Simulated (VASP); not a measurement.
Data:

```xyz
2
Lattice="0.0000 3.0539 3.0539 3.0539 0.0000 3.0539 3.0539 3.0539 0.0000" Properties=species:S:1:pos:R:3 pbc="T T T"
Hg     0.0000     0.0000     0.0000
Se     1.5270     1.5270     1.5270
```

Calculation: PBE GGA with D3 dispersion (zero damping), VASP's PBE PAW potentials (set 64) (plane waves; VASP 6.6.1). Settings: 520 eV cut-off, 10×10×10 Γ-centred mesh, first-order Methfessel-Paxton smearing of 0.10 eV, potentials Hg Se.

Q: Give the stress tensor in GPa (positive for a compressed cell).

A: 
```
1.58  0.00  0.00
0.00  1.58  0.00
0.00  0.00  1.58
```
The pressure is its mean diagonal, 1.58 GPa.

The compound is HgSe in the zinc blende structure. This cell is one point of a volume scan, at 0.97 of the reference volume.
